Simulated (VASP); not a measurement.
Level of theory: LDA (Ceperley-Alder, Perdew-Zunger), VASP's LDA PAW potentials (set 64) (plane waves; VASP).

VASP ran on this input.

**POSCAR**
```
Sr
1.0
  0.0000000000   2.1316093522   2.1316093522
  2.1316093522   0.0000000000   2.1316093522
  2.1316093522   2.1316093522   0.0000000000
Sr
1
direct
  0.0000000000   1.0000000000   0.0000000000
```

**INCAR**
```
IBRION = 2
LASPH = .TRUE.
ISIF = 3   ! ions, shape and volume
SYSTEM = Sr
EDIFF = 1E-6
LMAXMIX = 4
NELM = 100   ! most electronic steps
SIGMA = 0.1
ISMEAR = 1   ! Methfessel-Paxton
LCHARG = .FALSE.
ALGO = Normal   ! blocked Davidson
LWAVE = .FALSE.
ENCUT = 500
PSTRESS = 450   ! kbar
LREAL = .FALSE.   ! projection in real space or not
EDIFFG = -0.02
NSW = 40
PREC = Accurate
```

File KPOINTS:
```
Automatic mesh
0
Gamma
15 15 15
0 0 0
```

POTCAR, in this order: Sr_sv (LDA.64 set). Program: vasp_std.

Output of the run:

### OSZICAR
```
       N       E                     dE             d eps       ncg     rms          rms(c)
DAV:   1     0.351645667184E+02    0.35165E+02   -0.59854E+03  2176   0.109E+03
DAV:   2     0.916915445360E+00   -0.34248E+02   -0.33678E+02  2748   0.190E+02
DAV:   3     0.211683725866E+00   -0.70523E+00   -0.70082E+00  2716   0.226E+01
DAV:   4     0.200611354257E+00   -0.11072E-01   -0.11033E-01  2851   0.223E+00
DAV:   5     0.200452059453E+00   -0.15929E-03   -0.15926E-03  2660   0.180E-01    0.249E+01
DAV:   6     0.325643764393E+00    0.12519E+00   -0.14007E-01  2951   0.268E+00    0.137E+01
DAV:   7     0.359925787902E+00    0.34282E-01   -0.15938E-01  2919   0.257E+00    0.132E+00
DAV:   8     0.358553357359E+00   -0.13724E-02   -0.10796E-02  2854   0.891E-01    0.556E-01
DAV:   9     0.358723859621E+00    0.17050E-03   -0.42612E-04  2862   0.142E-01    0.960E-02
DAV:  10     0.358750846583E+00    0.26987E-04   -0.45188E-05  3189   0.759E-02    0.234E-02
DAV:  11     0.358750214430E+00   -0.63215E-06   -0.10257E-06  1641   0.634E-03
   1 F= 0.57994502E+01 E0= 0.57994912E+01  d E =0.579945E+01
       N       E                     dE             d eps       ncg     rms          rms(c)
DAV:   1     0.408408491117E+00    0.49658E-01   -0.23538E-01  3072   0.418E+00    0.122E+00
DAV:   2     0.417592885467E+00    0.91844E-02   -0.15348E-02  2923   0.101E+00    0.324E-01
DAV:   3     0.419046579771E+00    0.14537E-02   -0.79855E-03  2907   0.625E-01    0.186E-01
DAV:   4     0.418677389048E+00   -0.36919E-03   -0.40822E-04  3236   0.125E-01    0.682E-02
DAV:   5     0.418562581610E+00   -0.11481E-03   -0.18031E-04  3159   0.979E-02    0.317E-02
DAV:   6     0.418552460343E+00   -0.10121E-04   -0.14710E-05  3318   0.396E-02    0.720E-03
DAV:   7     0.418552331099E+00   -0.12924E-06   -0.36161E-07  1130   0.714E-03
   2 F= 0.57995941E+01 E0= 0.57996243E+01  d E =0.143876E-03
       N       E                     dE             d eps       ncg     rms          rms(c)
DAV:   1     0.381020187750E+00   -0.37532E-01   -0.75909E-02  3061   0.237E+00    0.686E-01
DAV:   2     0.384002404475E+00    0.29822E-02   -0.51008E-03  2926   0.589E-01    0.189E-01
DAV:   3     0.384472450976E+00    0.47005E-03   -0.26176E-03  2900   0.356E-01    0.111E-01
DAV:   4     0.384341010680E+00   -0.13144E-03   -0.15165E-04  3224   0.777E-02    0.386E-02
DAV:   5     0.384311834026E+00   -0.29177E-04   -0.38863E-05  3093   0.452E-02    0.197E-02
DAV:   6     0.384306911754E+00   -0.49223E-05   -0.67184E-06  3100   0.271E-02    0.343E-03
DAV:   7     0.384306908533E+00   -0.32205E-08   -0.64184E-08  1092   0.268E-03
   3 F= 0.57992683E+01 E0= 0.57993135E+01  d E =-.181877E-03
```

File OUTCAR:
```
------------------------ aborting loop because EDIFF is reached ----------------------------------------
  FORCE on cell =-STRESS in cart. coord.  units (eV):
  Direction    XX          YY          ZZ          XY          YZ          ZX
  --------------------------------------------------------------------------------------
  Total        5.4155710      5.4155710      5.4155710     -0.0000000     -0.0000000     -0.0000000
  in kB      450.0506573    450.0506573    450.0506573     -0.0000000     -0.0000000     -0.0000000
  external PRESSURE =       0.0506573 kB  Pullay stress =     450.0000000 kB
  volume of cell :       19.28
      direct lattice vectors                 reciprocal lattice vectors
     0.000000000  2.128242670  2.128242670    -0.234935615  0.234935615  0.234935615
     2.128242670  0.000000000  2.128242670     0.234935615 -0.234935615  0.234935615
     2.128242670  2.128242670  0.000000000     0.234935615  0.234935615 -0.234935615
 POSITION                                       TOTAL-FORCE (eV/Angst)
 -----------------------------------------------------------------------------------
      0.00000      0.00000      0.00000         0.000000      0.000000      0.000000
 -----------------------------------------------------------------------------------
    total drift:                                0.000000     -0.000000     -0.000000
  FREE ENERGIE OF THE ION-ELECTRON SYSTEM (eV)
  ---------------------------------------------------
  free  energy   TOTEN  =         0.3843069085 eV

  energy  without entropy=        0.3844425685  energy(sigma->0) =        0.38435213
  enthalpy is  TOTEN    =         5.7992683182 eV   P V=        5.4149614097

 reached required accuracy - stopping structural energy minimisation
```
(Selected blocks of OUTCAR.)

File CONTCAR:
```
Sr
   1.00000000000000
     0.0000000000000000    2.1282426700263506    2.1282426700263510
     2.1282426700263510    0.0000000000000000    2.1282426700263510
     2.1282426700263510    2.1282426700263506    0.0000000000000000
  Sr
     1
Direct
     0.0000000000000000    0.0000000000000000    0.0000000000000000
```

OUTCAR:
```
 val. band max:        6.6376327326   @ k =  -0.4000   0.4000   0.0667

 cond. band min:       6.6748400952   @ k =  -0.3333   0.2667   0.0667


 Fermi energy:         6.6746647476

 k-point     1 :       0.0000    0.0000    0.0000
  band No.  band energies     occupation
      1     -29.2941      2.00000
      2      -9.1446      2.00000
      3      -9.1446      2.00000
      4      -9.1446      2.00000
      5       3.5553      2.00000
      6       9.9998      0.00000
      7       9.9998      0.00000
      8       9.9998      0.00000
      9      14.2717      0.00000

 k-point     2 :       0.0667    0.0000    0.0000
  band No.  band energies     occupation
      1     -29.2592      2.00000
      2      -9.3617      2.00000
      3      -9.1666      2.00000
      4      -9.1666      2.00000
      5       3.8107      2.00000
      6       9.7524      0.00000
      7      10.1111      0.00000
      8      10.1111      0.00000
      9      14.0737      0.00000

 k-point     3 :       0.1333    0.0000    0.0000
  band No.  band energies     occupation
      1     -29.1591      2.00000
      2      -9.9407      2.00000
      3      -9.2277      2.00000
      4      -9.2277      2.00000
      5       4.4581      2.00000
      6       9.2613      0.00000
      7      10.3740      0.00000
      8      10.3740      0.00000
      9      13.6902      0.00000

 k-point     4 :       0.2000    0.0000    0.0000
  band No.  band energies     occupation
      1     -29.0069      2.00000
      2     -10.7214      2.00000
      3      -9.3155      2.00000
      4      -9.3155      2.00000
      5       5.1488      2.00000
      6       9.0229      0.00000
      7      10.5396      0.00000
      8      10.5396      0.00000
      9      13.5986      0.00000

 k-point     5 :       0.2667    0.0000    0.0000
  band No.  band energies     occupation
      1     -28.8246      2.00000
      2     -11.5421      2.00000
      3      -9.4133      2.00000
...
```

The crystal is elemental Sr in the fcc structure. This run relaxes it under an external pressure of 45 GPa, where fcc is hypothetical: real strontium leaves it for other phases at far lower pressure. The result is a metal, and the printed band edges are only the mesh's levels next to the Fermi energy, not a gap. Symmetry was kept, so distortions that lower it aren't found.
